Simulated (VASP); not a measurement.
These are PBEsol GGA, VASP's PBE PAW potentials (set 64) (plane waves; VASP 6.6.1) values and carry that method's errors.

The input files of a VASP run:

KPOINTS:
```
Automatic mesh
0
Gamma
4 5 1
0 0 0
```

**INCAR**
```
SYSTEM  =  CuCl(110) slab
LMAXMIX  =  4   # l cut-off of mixed one-centre charges
LCHARG  =  F
LWAVE  =  F
LORBIT  =  11   # lm-projected
ENCUT  =  400   # plane-wave cut-off (eV)
NELMIN  =  4
EDIFF  =  1E-6   # SCF stop (eV)
DIPOL  =  0.5 0.5 0.5
PREC  =  Normal
ALGO  =  Normal   # blocked Davidson
LDIPOL  =  T
IDIPOL  =  3
LVHAR  =  T
SIGMA  =  0.05   # width (eV)
NELM  =  100   # most electronic steps
ISMEAR  =  0
LREAL  =  F
GGA  =  PS
LASPH  =  T
```

POSCAR:
```
CuCl(110) slab
5.2925670
  0.9999999658   0.0000000000   0.0000000000
  0.0000000000   0.7071068150   0.0000000000
  0.0000000000   0.0000000000   4.8939634186
Cu Cl
6 6
direct
  0.8912041202   0.0000000000   0.6494946374
  0.5739051312   0.5000000000   0.6131624359
  0.9990843837   0.0000000000   0.5429361648
  0.4990843837   0.5000000000   0.4570638352
  0.0739051312   0.0000000000   0.3868375641
  0.3912041202   0.5000000000   0.3505053626
  0.2722191005   0.0000000000   0.6103642490
  0.7736618842   0.5000000000   0.6905571474
  0.2399253803   0.0000000000   0.4667072009
  0.7399253803   0.5000000000   0.5332927991
  0.2736618842   0.0000000000   0.3094428526
  0.7722191005   0.5000000000   0.3896357510
```

POTCAR, in this order: Cu Cl (PBE.64 set). Program: vasp_std. Read from the step before: WAVECAR.

The resulting files:

OSZICAR:
```
       N       E                     dE             d eps       ncg     rms          rms(c)
DAV:   1    -0.424360627794E+02   -0.42436E+02   -0.15817E-04  1816   0.226E-01    0.233E-02
DAV:   2    -0.424360548779E+02    0.79015E-05   -0.11099E-04  1616   0.357E-01    0.119E-02
DAV:   3    -0.424360517111E+02    0.31668E-05   -0.19889E-05  1480   0.155E-01    0.421E-03
DAV:   4    -0.424360517079E+02    0.31123E-08   -0.48422E-06  1224   0.134E-02
   1 F= -.42436052E+02 E0= -.42436052E+02  d E =-.894057E-15
```

### OUTCAR
```
------------------------ aborting loop because EDIFF is reached ----------------------------------------
  FORCE on cell =-STRESS in cart. coord.  units (eV):
  Direction    XX          YY          ZZ          XY          YZ          ZX
  --------------------------------------------------------------------------------------
  Total       -2.2491154     -2.6440609     -1.8918102      0.0000000      0.0000000      0.0000000
  in kB       -7.0238868     -8.2572838     -5.9080385      0.0000000      0.0000000      0.0000000
  external PRESSURE =      -7.0630697 kB  Pullay stress =       0.0000000 kB
  volume of cell :      513.03
      direct lattice vectors                 reciprocal lattice vectors
     5.292566819  0.000000000  0.000000000     0.188944237  0.000000000  0.000000000
     0.000000000  3.742410195  0.000000000     0.000000000  0.267207481  0.000000000
     0.000000000  0.000000000 25.901629288     0.000000000  0.000000000  0.038607610
 POSITION                                       TOTAL-FORCE (eV/Angst)
 -----------------------------------------------------------------------------------
      4.71676      0.00000     16.82297        -0.009060      0.000000     -0.096275
      3.03743      1.87121     15.88191         0.088554      0.000000      0.234721
      5.28772      0.00000     14.06293        -0.152481      0.000000      0.247615
      2.64144      1.87121     11.83870        -0.152481      0.000000     -0.247615
      0.39115      0.00000     10.01972         0.088554      0.000000     -0.234721
      2.07047      1.87121      9.07866        -0.009060      0.000000      0.096275
      1.44074      0.00000     15.80943         0.159191      0.000000     -0.115718
      4.09466      1.87121     17.88656        -0.207754      0.000000     -0.175236
      1.26982      0.00000     12.08848         0.121549      0.000000      0.148284
      3.91610      1.87121     13.81315         0.121549      0.000000     -0.148284
      1.44837      0.00000      8.01507        -0.207754      0.000000      0.175236
      4.08702      1.87121     10.09220         0.159191      0.000000      0.115718
 -----------------------------------------------------------------------------------
    total drift:                                0.000851      0.000000     -0.000039
  FREE ENERGIE OF THE ION-ELECTRON SYSTEM (eV)
  ---------------------------------------------------
  free  energy   TOTEN  =       -42.4360517079 eV

  energy  without entropy=      -42.4360517079  energy(sigma->0) =      -42.43605171

 total charge

# of ion       s       p       d       tot
------------------------------------------
    1        0.338   0.312   9.331   9.980
    2        0.312   0.289   9.327   9.929
    3        0.300   0.288   9.352   9.941
    4        0.300   0.288   9.352   9.941
    5        0.312   0.289   9.327   9.929
    6        0.338   0.312   9.331   9.980
    7        1.580   3.470   0.000   5.050
    8        1.582   3.473   0.000   5.055
    9        1.579   3.476   0.000   5.054
   10        1.579   3.476   0.000   5.054
   11        1.582   3.473   0.000   5.055
   12        1.580   3.470   0.000   5.050
--------------------------------------------------
tot         11.382  22.615  56.021  90.018
```
(Selected blocks of OUTCAR.)

This is a single-point run, converged electronically, on a slab whose atoms are not fully relaxed: forces of up to 0.29 eV/Å remain.

The cell is a thin slab with vacuum, built from CuCl (zinc blende): (110) face.
